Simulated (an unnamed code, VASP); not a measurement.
# SnGe in two plane-wave programs, part 2 of 2

Wanted: the spread between two codes on one cell, functional and k mesh. The cell is taken from a series of runs on this material, whose earlier steps may have relaxed, scaled, displaced or heated it; both programs get it as it stands.

VASP 6.6.1 and the unnamed code.

So far: The structure; VASP: zone-centre phonons, PBEsol.

## 3. The unnamed code: zone-centre phonons, PBEsol

Level of this step: the unnamed code beside VASP: Kohn-Sham DFT, plane waves, PBEsol (unnamed code).

The unnamed code runs on its PAW soft_1 files.

The same cell, functional, mesh and smearing now go to the unnamed code, which takes its cutoff from its data sets.

input.yaml

```yaml
crystal:
  lattice:
    - [4.5145205393, 0.0, 0.0]
    - [-2.2572602697, 3.7235137838, 0.0]
    - [0.0, 0.0, 25.3]
  atoms:
    - { symbol: Ge, position: [0.3307316103, 0.6614632205, 0.4087492548] }
    - { symbol: Sn, position: [0.6692683897, 0.3385367795, 0.3817645792] }
  periodic: [true, true, false]
kpoints:
  mp_grid: { grid: [9, 9, 1] }
hamiltonian:
  xc: pbesol
  pseudopotentials: { kind: paw, paw: { folder: soft_1 }, xc_functional: pbe }
scf:
  occupations: { method: gaussian, width: 0.01 }
output:
  eigenvalues: true
phonons:
  method: dfpt
```

On the command line:

```console
> dft run input.yaml --threads 4 --pin off --max-ram 16384MiB --backend cpu --events-out ev --progress --plain --runs-dir out
```

Numbers of over 12 decimals in the logs are rounded to 6 here.

Log:

```text
zone centre: on kpoints.mp_grid the ground state, and the responses unless they are solved on pairs of k-points, stand on 25 of the mesh's 81 k-points, reduced under 2 symmetry operations, with k and −k counted as one. Each operation leaves every solved displacement unchanged or reverses it
Engine: dft, aarch64-unknown-linux-gnu
Pseudopotentials: kind: paw
Pseudopotential: Ge, paw, valence charge 14, recommended cutoff 420 eV (normal), soft_1/Ge.paw
Pseudopotential: Sn, paw, valence charge 14, recommended cutoff 420 eV (normal), soft_1/Sn.paw
Functional definition: PBEsol
  exchange = pbesol_x
  correlation = pbesol_c
Crystal: 2 atoms, lattice volume = 425.290 Å³
Basis set: ecut = 420 eV, 8319 PW (Γ), exchange–correlation on 64×64×360 points (8 copies of the dense FFT grid, shifted against one another)
Bands: 18, of which v1, the nominal top of the filled ones, is band 14 counted from 1 (13 counted from 0)
Symmetry: 2 space group operations
k-points: 25 of 81 (time reversal used)
Non-local potential: Ge, projectors of the file, l = 0: 2, l = 1: 2, l = 2: 3, l = 3: 1
Non-local potential: Sn, projectors of the file, l = 0: 2, l = 1: 2, l = 2: 2, l = 3: 1
PAW form: soft (Blöchl's): semilocal exchange-correlation on the pseudo side does not see the compensation charge
PAW frozen core: Ge, regenerated for the run's functional, and the local potential with it (the file was generated under x = pbe(κ = 0.804, μ = 0.219515), c = pbe(β = 0.066725))
PAW frozen core: Sn, regenerated for the run's functional, and the local potential with it (the file was generated under x = pbe(κ = 0.804, μ = 0.219515), c = pbe(β = 0.066725))
PAW one-centre angular grid: Ge, 590 points (default); XC on 64 Gauss nodes
PAW one-centre angular grid: Sn, 590 points (default); XC on 64 Gauss nodes
Initial density: superposition of atomic densities (neutral atoms: chi_scale 0, normalization atom)
Initial wavefunctions: pseudopotential atomic-orbital guess
Functional: x = pbesol(κ = 0.804, μ = 0.123457), c = pbesol(β = 0.046)
iter 1 solved again at ethr=2.31e-3 eV; its pass at ethr=3.10e-3 eV (dr2=6.47e-1 eV) is discarded
SCF iter   1: F=—  HF=-10202.310087 eV  |F-HF|=—  |Δ(HF+E_count)|=         —  Δρ=9.51e-3  dr2=6.58e-1  ethr=2.31e-3  ⟨swp⟩=1.0  Hψ=3973  notcnv=0
preconditioner: auto → LDOS  [insulator: Δε(μ)=0.490 eV  Ē_g=7.915 eV  σ=0.010 eV  W_gap=0.50  n_scr=38 (ndim 8)  ℏωp=5.1 eV  f_vac=0.783  D(μ)=2.79/eV (n_scr^D=8)  ε∞_Penn≈1.4  β→1.0]
SCF iter   2: F=—  HF=-10202.166298 eV  |F-HF|=—  |Δ(HF+E_count)|=   1.44e-1  Δρ=4.24e-3  dr2=1.78e-1  ethr=2.31e-3  ⟨swp⟩=5.5  Hψ=1210  notcnv=0  defer=1
SCF iter   3: F=—  HF=-10202.133167 eV  |F-HF|=—  |Δ(HF+E_count)|=   3.31e-2  Δρ=1.15e-3  dr2=9.23e-3  ethr=6.36e-4  ⟨swp⟩=4.0  Hψ=1082  notcnv=0
SCF iter   4: F=—  HF=-10202.131855 eV  |F-HF|=—  |Δ(HF+E_count)|=   1.31e-3  Δρ=4.08e-4  dr2=1.23e-3  ethr=3.30e-5  ⟨swp⟩=4.4  Hψ=1118  notcnv=0
SCF iter   5: F=—  HF=-10202.131956 eV  |F-HF|=—  |Δ(HF+E_count)|=   1.00e-4  Δρ=1.61e-4  dr2=1.95e-4  ethr=4.39e-6  ⟨swp⟩=4.0  Hψ=1034  notcnv=0
SCF iter   6: F=—  HF=-10202.131944 eV  |F-HF|=—  |Δ(HF+E_count)|=   1.19e-5  Δρ=5.79e-5  dr2=1.55e-5  ethr=6.96e-7  ⟨swp⟩=3.1  Hψ=1002  notcnv=0
SCF iter   7: F=—  HF=-10202.131955 eV  |F-HF|=—  |Δ(HF+E_count)|=   1.13e-5  Δρ=1.64e-5  dr2=1.87e-6  ethr=5.52e-8  ⟨swp⟩=2.9  Hψ=955  notcnv=0
SCF iter   8: F=—  HF=-10202.131984 eV  |F-HF|=—  |Δ(HF+E_count)|=   2.86e-5  Δρ=6.40e-6  dr2=1.92e-7  ethr=6.66e-9  ⟨swp⟩=3.0  Hψ=960  notcnv=0
SCF iter   9: F=—  HF=-10202.131984 eV  |F-HF|=—  |Δ(HF+E_count)|=   3.24e-7  Δρ=1.50e-6  dr2=1.12e-8  ethr=6.85e-10  ⟨swp⟩=2.6  Hψ=859  notcnv=0
SCF iter  10: F=—  HF=-10202.131984 eV  |F-HF|=—  |Δ(HF+E_count)|=   6.15e-8  Δρ=4.21e-7  dr2=1.83e-9  ethr=4.00e-11  ⟨swp⟩=3.3  Hψ=919  notcnv=0
SCF iter  11: F=—  HF=-10202.131984 eV  |F-HF|=—  |Δ(HF+E_count)|=   4.70e-9  Δρ=1.41e-7  dr2=1.37e-10  ethr=6.55e-12  ⟨swp⟩=2.4  Hψ=817  notcnv=0
SCF iter  12: F=—  HF=-10202.131984 eV  |F-HF|=—  |Δ(HF+E_count)|=   1.48e-9  Δρ=5.72e-8  dr2=4.87e-11  ethr=1.00e-12  ⟨swp⟩=3.5  Hψ=797  notcnv=0
SCF iter  13: F=-10202.131984 eV  HF=-10202.131984 eV  |F-HF|=1.49e-10  |Δ(HF+E_count)|=  1.95e-10  Δρ=2.27e-8  dr2=3.78e-12  ethr=1.00e-12  ⟨swp⟩=9.3  Hψ=2970  notcnv=0
SCF 1 converged in 13 iterations: F = -10202.131984 eV  dr2 = 3.78e-12
  greatest PAW one-centre occupation: 0.998 electrons in one spin orbital (limit 2), on the Ge atom at site 0 (counted from 0), in its partial waves of l = 2
DFPT response loops at Γ: preconditioner auto → none (partly filled bands, converged f_vac=0.797); β = 0.50; Broyden in place of MSR1
SCF converged after 13 iterations
Free energy (F): -10202.131984 eV
Harris-Foulkes:  -10202.131984 eV  (|F-HF|=1.49e-10)
Internal energy: -10202.131845 eV  (E = F + TS)
E sigma→0 (E₀):  -10202.131915 eV
Entropy (-TS):   -0.000139 eV (-0.070 meV/atom)
Fermi energy:    -4.506307 eV
--- Per-component energies (eV) ---
  E_band       = -616.633507
  E_kinetic    = 258.377852
  E_local      = -27217.773966  (includes V_loc(G=0)·N_el)
  E_nonlocal   = 363.858508
  E_hartree    = 13366.008267
  E_xc         = -193.911263
  E_vxc        = -142.873251  (∫ρ·V_xc dr)
  E_paw        = -6265.452062  (= ΣΔE_a)
  E_vpaw       = -610.239426  (= ΣTr[D̂ρ^β])
  E_aug_tail   = 0.000308  (compensation charges beyond the density's cutoff)
  E_ewald      = 9485.557734
  E_core_change = 1.202777  (= ΣΔE_core)
  E_smearing   = -0.000139  (= −TS)
  E_closure    = 0.000000  (closes the sum)
  Σ components = -10202.131984   (vs F -10202.131984, Δ=0.00e0)
--- Band table (eV; the first three rows and the last of 25) ---
  k-point 0: bands = [... 10 lower, -14.6791, -7.6737, -5.1191, -4.7920, -4.5980, -2.0361 (-2.0361°), -1.0776, -0.8853]
  k-point 1: bands = [... 10 lower, -14.5595, -7.8708, -5.8698, -5.3619, -3.4963, -2.0102, -1.0315, -0.6324]
  k-point 2: bands = [... 10 lower, -14.2070, -8.7473, -6.2040, -5.8450, -3.2582, -2.1111, -0.4720, 0.2923]
  k-point 24: bands = [... 10 lower, -13.4586, -10.4534, -6.9527, -5.5879, -3.1631, -0.8055, -0.2266, 0.4790]
  ° read free of the cell's end (the report's vacuum.weakly_bound_levels)
--- Phonons (Γ-DFPT): 6 representative perturbations + reference, on 25 of 81 k-points (Σ response iterations 29) ---
  k mesh reduced under 2 symmetry operations, with k and −k counted as one. Each operation leaves every solved displacement unchanged or reverses it
  ASR residual: 7.575e-5 → 0.000e0 eV/Å²; symmetrization residual: 1.510e-5 eV/Å²
  ASR residual per site (eV/Å²): 2.16e-5 7.58e-5
  Γ frequencies (cm⁻¹): 0.00 0.00 0.00 135.25 220.50 227.42
  non-analytic LO–TO correction: not included (Born effective charges unavailable; polar crystals: no LO–TO splitting at Γ)
```

Elapsed: 49 s, on 4 threads of Arm Neoverse V1, shared host; peak memory 1.2 GiB.

The column dr2 measures how far the density is from self-consistency, as an energy; F and HF (Harris–Foulkes) agree once it is small.

## 4. Comparison

Known differences besides the potentials themselves: the unnamed code cuts the interaction across the vacuum, VASP repeats the sheet with a dipole correction; the cutoff is 420 eV in the unnamed code and 500 eV in VASP; the unnamed code makes its cores anew for this functional, VASP keeps those of its PBE data sets. Total energies have different zeros and are not compared.

Both answers:

```
             quantity  unnamed  VASP  difference
optical mode 1 (cm⁻¹)   135.2  135.4     -0.11 %
optical mode 2 (cm⁻¹)   220.5  220.2     +0.16 %
optical mode 3 (cm⁻¹)   227.4  227.4     +0.00 %
```

Modes are paired by rising frequency and degeneracy, not by their patterns, so a pair may still set unlike modes beside each other.

## 5. Summary of results

```json
{
 "r.m.s. difference of the optical zone-centre modes, each program's sorted by frequency (zone-centre phonons, PBEsol)": "0.22 cm⁻¹"
}
```

In words: The r.m.s. difference of the optical zone-centre modes, each program's sorted by frequency is 0.22 cm⁻¹ (zone-centre phonons, PBEsol). Such differences can come from data sets, numerical settings and the points named under the comparisons, not from the functional's error against experiment.

[Lines on the potential files, build, host, timing and source positions are cut from VASP's logs without a mark.]

[Logs are printed without paths, hosts, clocks, repeated set-up lines and the standing remarks that a program may print on its own settings, such as how far it seeks lower states.]

[Hosts, paths, dates, database ids (printed as entryN), source tags and the programs' standing remarks are cut or masked in the printed files.]
